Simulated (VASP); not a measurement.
Here is a VASP 6.6.1 calculation.

INCAR

```
ALGO = Fast
EDIFF = 1E-7
EDIFFG = -0.01
ENCUT = 600
GGA = PE
IBRION = 2
ISIF = 3
ISMEAR = 0
LASPH = T
LCHARG = F
LREAL = F
LWAVE = F
NELM = 60
NSW = 100
PREC = Accurate
SIGMA = 0.1
```

KPOINTS

```
k-points
0
Gamma
  8 8 8
```

Contents of POSCAR:

```
KGaH6
1.0
    5.0032049529      0.0000000000      0.0000000000
    0.0000000000      5.0032049529      0.0000000000
    0.0000000000      0.0000000000      5.0032049529
K Ga H
1 1 6
Direct
    0.0000000000      0.0000000000      0.0000000000
    0.5000000000      0.5000000000      0.5000000000
    0.0000000000      0.5000000000      0.9218911056
    0.5000000000      0.0781088944      0.0000000000
    0.9218911056      0.0000000000      0.5000000000
    0.0000000000      0.5000000000      0.0781088944
    0.5000000000      0.9218911056      0.0000000000
    0.0781088944      0.0000000000      0.5000000000
```

Potentials or basis: VASP PAW PBE potentials, release 64 (K_sv, Ga_d, H).

The run is started by

```console
$ cat potpaw_PBE.64/K_sv/POTCAR potpaw_PBE.64/Ga_d/POTCAR potpaw_PBE.64/H/POTCAR > POTCAR
$ mpirun -np 1 vasp_std > vasp.out
```

Task: What does it give for the space group after relaxing (to 0.05 Å)?

Result: Pm-3 (No. 200).

Task: What does it give for the relaxed volume?

Result: 16.24 Å³/atom.

The path:
| step | energy change (eV) | largest force (eV/Å) | pressure (GPa) | volume (Å³) |
| --- | --- | --- | --- | --- |
| 1 | 0.0000 | 0.0675 | 0.23 | 125.24 |
| 2 | -0.0007 | 0.0783 | 0.36 | 125.65 |
| 3 | -0.0008 | 0.0443 | 0.33 | 125.55 |
| 4 | -0.0016 | 0.0407 | 0.29 | 126.07 |
| 5 | -0.0035 | 0.0303 | 0.17 | 127.61 |
| 6 | -0.0044 | 0.0108 | -0.03 | 130.75 |
| 7 | -0.0046 | 0.0154 | 0.01 | 130.02 |
| 8 | -0.0046 | 0.0160 | 0.02 | 129.93 |
| 9 | -0.0045 | 0.0380 | -0.03 | 129.83 |
| 10 | -0.0046 | 0.0000 | 0.00 | 129.90 |

Time and hardware: the PBE cell relaxation behind this (8 atoms in its input) took 9.2 min on one MPI rank of Intel Xeon 6975P-C (Granite Rapids). The host was shared, so the time is rough.
